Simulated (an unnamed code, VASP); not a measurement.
# Si2WN4 in two plane-wave programs, part 2 of 2

One calculation is typed for both programs; each brings its own data sets. How far apart do they land? The cell is taken from a series of runs on this material, whose earlier steps may have relaxed, scaled, displaced or heated it; both programs get it as it stands.

VASP 6.6.1 and the unnamed code.

So far: The structure; VASP: single point, PBEsol, spin-orbit coupling.

## (3) the unnamed code: single point, PBEsol, spin-orbit coupling

Level of this step: the unnamed code beside VASP: Kohn-Sham DFT, plane waves, PBEsol, spin-orbit coupling (unnamed code).

The unnamed code runs on its PAW fully relativistic soft_1 files.

The same cell, functional and mesh now go to the unnamed code, which takes its cutoff from its data sets.

input.yaml reads:

```yaml
crystal:
  lattice:
    - [2.8846045649, 0.0, 0.0]
    - [-1.4423022824, 2.4981408331, 0.0]
    - [0.0, 0.0, 56.3]
  atoms:
    - { symbol: W, position: [0.0, 0.0, 0.4146909965] }
    - { symbol: "N", position: [0.3333333333, 0.6666666667, 0.4367318954] }
    - { symbol: "N", position: [0.3333333333, 0.6666666667, 0.3926288742] }
    - { symbol: Si, position: [0.3333333333, 0.6666666667, 0.4675196504] }
    - { symbol: Si, position: [0.3333333333, 0.6666666667, 0.3618092431] }
    - { symbol: "N", position: [0.6666666667, 0.3333333333, 0.4763229535] }
    - { symbol: "N", position: [0.6666666667, 0.3333333333, 0.3528021674] }
    - { symbol: W, position: [0.0, 0.0, 0.5853090035] }
    - { symbol: "N", position: [0.6666666667, 0.3333333333, 0.6073711258] }
    - { symbol: "N", position: [0.6666666667, 0.3333333333, 0.5632681046] }
    - { symbol: Si, position: [0.6666666667, 0.3333333333, 0.6381907569] }
    - { symbol: Si, position: [0.6666666667, 0.3333333333, 0.5324803496] }
    - { symbol: "N", position: [0.3333333333, 0.6666666667, 0.6471978326] }
    - { symbol: "N", position: [0.3333333333, 0.6666666667, 0.5236770465] }
  periodic: [true, true, false]
kpoints:
  mp_grid: { grid: [9, 9, 1] }
  band_path:
    path: [[0.0, 0.0, 0.0], [0.5, 0.0, 0.0], [0.3333333333, 0.3333333333, 0.0]]
    npoints: 1
hamiltonian:
  xc: pbesol
  pseudopotentials: { kind: paw_fr, paw: { folder: soft_1 }, xc_functional: pbe }
scf:
  occupations: { method: fixed }
  n_extra_bands: 16
magnetization:
  noncollinear: true
  spin_orbit: true
output:
  eigenvalues: true
  forces: true
  stress: true
  write_density: true
  write_potential: true
  elf: true
  volumetric_format: npy
```

On the command line:

```bash
> dft run input.yaml --threads 2 --pin off --max-ram 92160MiB --backend cuda --events-out ev --progress --plain --runs-dir out --devices 1 --max-vram 13GiB
```

Numbers of over 12 decimals in the logs are rounded to 6 here.

The log of the run:

```text
scf.n_extra_bands = 16 over 84 filled bands (N_el = 84.0): the run solves 100 bands
GPUs: using 1 of 1 available (devices: 1).
Engine: dft, x86_64-unknown-linux-gnu
Pseudopotentials: kind: paw_fr
Pseudopotential: W, paw, valence charge 14, recommended cutoff 420 eV (normal), soft_1/W.paw
Pseudopotential: N, paw, valence charge 5, recommended cutoff 420 eV (normal), soft_1/N.paw
Pseudopotential: Si, paw, valence charge 4, recommended cutoff 420 eV (normal), soft_1/Si.paw
Functional definition: PBEsol
  exchange = pbesol_x
  correlation = pbesol_c
non-collinear run that drives no moment, with spin-orbit: no starting moment large enough to seed its density (crystal.atoms[].spin), no starting occupations that ask for one, no magnetisation constraint and no magnetic field, so the semilocal B_xc is pinned to zero
device memory: the entry about to start is reckoned to put 5.9 GiB on a device that reports 48.8 GiB free (of which the cap on the GPU budget leaves the run 13.0 GiB)
GPU FFT provider: cuFFT
GPU libraries: cuBLAS 13.8.2, cuFFT 12.4.0, cuSOLVER 12.3.4
Crystal: 14 atoms, lattice volume = 405.706 Å³
Basis set: ecut = 420 eV, 7917 PW (Γ), exchange–correlation on 40×40×768 points (8 copies of the dense FFT grid, shifted against one another)
Bands: 100, of which v1, the nominal top of the filled ones, is band 84 counted from 1 (83 counted from 0)
Symmetry: 12 space group operations + 12 with time reversal
Magnetic group: BNS 164.86 (UNI 1316), of the structure as read, at distance tolerance 7.4e-5 Å
k-points: 12 of 81
Projection manifold: j_resolved (fully-relativistic pseudo-atomic orbitals)
Non-local potential: W, projectors of the file, resolved by j, l = 0: 3, l = 1: 4, l = 2: 4, l = 3: 2
Non-local potential: N, projectors of the file, resolved by j, l = 0: 2, l = 1: 4, l = 2: 2
Non-local potential: Si, projectors of the file, resolved by j, l = 0: 2, l = 1: 4, l = 2: 2
PAW form: soft (Blöchl's): semilocal exchange-correlation on the pseudo side does not see the compensation charge
PAW frozen core: W, regenerated for the run's functional, and the local potential with it (the file was generated under x = pbe(κ = 0.804, μ = 0.219515), c = pbe(β = 0.066725))
PAW frozen core: N, regenerated for the run's functional, and the local potential with it (the file was generated under x = pbe(κ = 0.804, μ = 0.219515), c = pbe(β = 0.066725))
PAW frozen core: Si, regenerated for the run's functional, and the local potential with it (the file was generated under x = pbe(κ = 0.804, μ = 0.219515), c = pbe(β = 0.066725))
PAW one-centre angular grid: W, 590 points (default); XC on 64 Gauss nodes
PAW one-centre angular grid: N, 110 points (default); XC on 64 Gauss nodes
PAW one-centre angular grid: Si, 110 points (default); XC on 64 Gauss nodes
Initial density: superposition of atomic densities (neutral atoms: chi_scale 0, normalization atom)
Initial wavefunctions: pseudopotential atomic-orbital guess
GPU buffer pool allocated for 153600 grid points (all kernels)
GPU transforms: local potential and band sums: pruned to the plane-wave sphere, on 20×20×384
Functional: x = pbesol(κ = 0.804, μ = 0.123457), c = pbesol(β = 0.046)
SCF iter   1: F=—  HF=-26106.418909 eV  |F-HF|=—  |Δ(HF+E_count)|=         —  Δρ=1.04e-1  dr2=4.76e1  dr2_m=0.00e0 (ungated)  ethr=3.10e-3  |M|=0.00e0 ∫|m|=0.00e0 μB  |m|>n=0.0e0 m-floor=0.0e0 τ_xc=0.0e0  β_m=0.30  ⟨swp⟩=8.1  Hψ=4391  notcnv=0  defer=142
preconditioner: auto → Resta (q_TF=auto, 2.098 Å⁻¹)  ε∞=2.4  [insulator: Δε(μ)=2.254 eV  Ē_g=13.075 eV  n_scr=36 (ndim 8)  ℏωp=15.2 eV  f_vac=0.642  ε∞_Penn≈2.4  vacuum switching on, ρ_ref=1.2e-2 e/Å³]
spin=Noncollinear: Resta preconditioning applied to the charge; magnetization (m_x, m_y, m_z) channels mix plain (no charge-response kernel on spin).
SCF iter   2: F=—  HF=-26094.285954 eV  |F-HF|=—  |Δ(HF+E_count)|=    1.21e1  Δρ=4.01e-2  dr2=6.49e0  dr2_m=0.00e0 (ungated)  ethr=3.10e-3  |M|=0.00e0 ∫|m|=0.00e0 μB  |m|>n=0.0e0 m-floor=0.0e0 τ_xc=0.0e0  β_m=0.37  ⟨swp⟩=5.4  Hψ=2040  notcnv=0  defer=134
SCF iter   3: F=—  HF=-26092.559499 eV  |F-HF|=—  |Δ(HF+E_count)|=    1.73e0  Δρ=1.90e-2  dr2=8.27e-1  dr2_m=0.00e0 (ungated)  ethr=3.10e-3  |M|=0.00e0 ∫|m|=0.00e0 μB  |m|>n=0.0e0 m-floor=0.0e0 τ_xc=0.0e0  β_m=0.53  ⟨swp⟩=3.8  Hψ=1426  notcnv=0  defer=144
SCF iter   4: F=—  HF=-26092.404421 eV  |F-HF|=—  |Δ(HF+E_count)|=   1.55e-1  Δρ=5.67e-3  dr2=7.60e-2  dr2_m=0.00e0 (ungated)  ethr=9.84e-4  |M|=0.00e0 ∫|m|=0.00e0 μB  |m|>n=0.0e0 m-floor=0.0e0 τ_xc=0.0e0  β_m=0.59  ⟨swp⟩=4.8  Hψ=1127  notcnv=0  defer=144
SCF iter   5: F=—  HF=-26092.398096 eV  |F-HF|=—  |Δ(HF+E_count)|=   6.32e-3  Δρ=1.67e-3  dr2=1.95e-2  dr2_m=0.00e0 (ungated)  ethr=9.05e-5  |M|=0.00e0 ∫|m|=0.00e0 μB  |m|>n=0.0e0 m-floor=0.0e0 τ_xc=0.0e0  β_m=0.51  ⟨swp⟩=5.3  Hψ=1674  notcnv=0  defer=144
[...]
SCF converged after 12 iterations
Magnetization: |M| = 0.0000 μB,  M = (+0.0000, +0.0000, +0.0000) μB
Absolute magnetization: 0.0000 μB (∫|m|)
  site 0: m = (+0.0000, +0.0000, +0.0000) μB, |m| = 0.0000 μB  (R = 0.86 Å)
  site 1: m = (+0.0000, +0.0000, +0.0000) μB, |m| = 0.0000 μB  (R = 0.72 Å)
  site 2: m = (+0.0000, +0.0000, +0.0000) μB, |m| = 0.0000 μB  (R = 0.72 Å)
  site 3: m = (+0.0000, +0.0000, +0.0000) μB, |m| = 0.0000 μB  (R = 0.72 Å)
  site 4: m = (+0.0000, +0.0000, +0.0000) μB, |m| = 0.0000 μB  (R = 0.72 Å)
  site 5: m = (+0.0000, +0.0000, +0.0000) μB, |m| = 0.0000 μB  (R = 0.72 Å)
  site 6: m = (+0.0000, +0.0000, +0.0000) μB, |m| = 0.0000 μB  (R = 0.72 Å)
  site 7: m = (+0.0000, +0.0000, +0.0000) μB, |m| = 0.0000 μB  (R = 0.86 Å)
  site 8: m = (+0.0000, +0.0000, +0.0000) μB, |m| = 0.0000 μB  (R = 0.72 Å)
  site 9: m = (+0.0000, +0.0000, +0.0000) μB, |m| = 0.0000 μB  (R = 0.72 Å)
  site 10: m = (+0.0000, +0.0000, +0.0000) μB, |m| = 0.0000 μB  (R = 0.72 Å)
  site 11: m = (+0.0000, +0.0000, +0.0000) μB, |m| = 0.0000 μB  (R = 0.72 Å)
  site 12: m = (+0.0000, +0.0000, +0.0000) μB, |m| = 0.0000 μB  (R = 0.72 Å)
  site 13: m = (+0.0000, +0.0000, +0.0000) μB, |m| = 0.0000 μB  (R = 0.72 Å)
Free energy (F): -26092.396313 eV
Harris-Foulkes:  -26092.396313 eV  (|F-HF|=3.19e-9)
Internal energy: -26092.396313 eV  (E = F + TS)
E sigma→0 (E₀):  -26092.396313 eV
Fermi energy:    -5.087253 eV
--- Per-component energies (eV) ---
  E_band       = -1737.834182
  E_kinetic    = 2075.699452
  E_local      = -709009.269514  (includes V_loc(G=0)·N_el)
  E_nonlocal   = 314.007383
  E_hartree    = 353324.217203
  E_xc         = -1237.442864
  E_vxc        = -1267.535864  (∫ρ·V_xc dr)
  E_paw        = -19922.840837  (= ΣΔE_a)
  E_vpaw       = -499.106473  (= ΣTr[D̂ρ^β])
  E_aug_tail   = 0.007246  (compensation charges beyond the density's cutoff)
  E_ewald      = 348362.420434
  E_core_change = 0.805184  (= ΣΔE_core)
  E_smearing   = -0.000000  (= −TS)
  E_closure    = -0.000000  (closes the sum)
  Σ components = -26092.396313   (vs F -26092.396313, Δ=0.00e0)
--- Forces (eV/Å), atoms counted from 1 ---
  atom   1  W     -0.00000000     0.00000000    -0.03927648
  atom   2  N      0.00000000    -0.00000000     0.00146923
  atom   3  N      0.00000000    -0.00000000    -0.01853047
  atom   4  Si     0.00000000    -0.00000000    -0.00632288
  atom   5  Si     0.00000000    -0.00000000    -0.08406903
  atom   6  N     -0.00000000     0.00000000     0.00401039
  atom   7  N     -0.00000000     0.00000000    -0.03787542
  atom   8  W      0.00000000    -0.00000000     0.03927648
  atom   9  N     -0.00000000     0.00000000     0.01853047
  atom  10  N      0.00000000     0.00000000    -0.00146923
  atom  11  Si     0.00000000     0.00000000     0.08406903
  atom  12  Si     0.00000000     0.00000000     0.00632288
  atom  13  N      0.00000000    -0.00000000     0.03787542
  atom  14  N      0.00000000    -0.00000000    -0.00401039
  max |Σ_I F_I| component: 4.16e-17 eV/Å
--- 2D stress c σ (N/m, compression-positive) ---
        7.212388      -0.000000       0.000000
       -0.000000       7.212388       0.000000
        0.000000       0.000000       0.000000
  P = ½ c Tr σ = 7.2124 N/m
--- Band table (eV; the first three rows and the last of 12) ---
  k-point 0: bands = [... 80 lower, -5.2068, -5.2068, -5.0873, -5.0873, -2.4034, -2.4034, -2.4019, -2.4019, ... 12 higher]
  k-point 1: bands = [... 80 lower, -5.4810, -5.4810, -5.4327, -5.4327, -2.5405, -2.5405, -2.4708, -2.4708, ... 12 higher]
  k-point 2: bands = [... 80 lower, -6.2860, -6.2860, -6.2651, -6.2651, -2.3966, -2.3966, -2.3220, -2.3220, ... 12 higher]
  k-point 11: bands = [... 80 lower, -5.7262, -5.7262, -5.3268, -5.3268, -3.1140, -3.1140, -3.1059, -3.1059, ... 12 higher]
  ° read free of the cell's end (the report's vacuum.weakly_bound_levels)
```

It took 13 s on 1 × NVIDIA H100 80GB HBM3 (shared by up to 6 runs) with 2 threads of AMD EPYC 7R13 (Zen 3), shared host; peak memory 1.4 GiB.

Reading the cycles: dr2 is the Hartree energy of the density residual (eV), the measure of convergence; HF is the Harris–Foulkes estimate of the energy, which meets the free energy F at convergence.

## (4) Differences

Known differences besides the potentials themselves: spin-orbit coupling enters by fully relativistic files in the unnamed code and inside the spheres in VASP; fixed occupations in the unnamed code, narrow Gaussian smearing in VASP; the unnamed code cuts the interaction across the vacuum, VASP repeats the sheet with a dipole correction (LDIPOL); the data sets hold 84 valence electrons in the unnamed code (on its PAW fully relativistic soft_1 files) and 68 in VASP; the cutoff is 420 eV in the unnamed code and 520 eV in VASP; the unnamed code makes its cores anew for this functional, VASP keeps those of its PBE data sets. Total energies have different zeros and are not compared.

Compared:

```
              quantity  unnamed  VASP  difference
gap on the k mesh (eV)   1.973  1.971      +0.003
```

Forces on 7 of the 14 atoms, those with the largest forces and the largest differences (eV/Å; atoms numbered as in POSCAR):

```
atom       unnamed x, y, z          VASP x, y, z
  N3   0.000, 0.000, 0.001   0.000, 0.000, 0.083
  N4  0.000, 0.000, -0.019  0.000, 0.000, -0.100
  N6  0.000, 0.000, -0.038  0.000, 0.000, -0.042
  N7   0.000, 0.000, 0.019   0.000, 0.000, 0.100
  N8  0.000, 0.000, -0.001  0.000, 0.000, -0.083
Si12  0.000, 0.000, -0.084  0.000, 0.000, -0.096
Si13   0.000, 0.000, 0.084   0.000, 0.000, 0.096
```

The forces differ by 26 meV/Å r.m.s., which is 68.0 % of the r.m.s. force of 0.038 eV/Å (both taken over all components). A gap on the mesh is an upper bound, since the band edges may lie between its points. Where the cell holds vacuum, a pressure given here is an average over it and none of the material.

## (5) What the set-up changes

Further runs change the set-up of one program: the unnamed code's method, potentials or start, or VASP's data sets, cutoff or form of LDA. The table gives the unnamed code less VASP for each quantity, since a change that brings one quantity closer may part another.

```
                                   run  r.m.s. force difference (meV/Å)  gap on the k mesh (eV)
                              as above                               26                  0.0025
VASP with the data sets W_sv, N and Si                               40                   0.012
```

## (6) Summary of results

| Property | Result |
| --- | --- |
| r.m.s. force difference (single point, PBEsol, spin-orbit coupling) | 26 meV/Å |

What this shows: The r.m.s. force difference is 26 meV/Å (single point, PBEsol, spin-orbit coupling), beyond the 12 meV/Å picked in this series as the mark of a large difference. The data sets hold unlike numbers of valence electrons (84 in the unnamed code and 68 in VASP), so part of the differences may come from the potentials. Single point, PBEsol, spin-orbit coupling, VASP with the data sets W_sv, N and Si: r.m.s. force difference goes from 26 to 40 meV/Å; the difference in gap on the k mesh goes from 0.0025 to 0.012 eV. How closely two codes agree says nothing of how well the functional describes the real material.

[Lines on the potential files, build, host, timing and source positions are cut from VASP's logs without a mark.]

[Logs are printed without paths, hosts, clocks, repeated set-up lines and the standing remarks that a program may print on its own settings, such as how far it seeks lower states.]

[Hosts, paths, dates, database ids (printed as entryN), source tags and the programs' standing remarks are cut or masked in the printed files.]

[VASP runs that did not converge can be left out without a line of their own.]
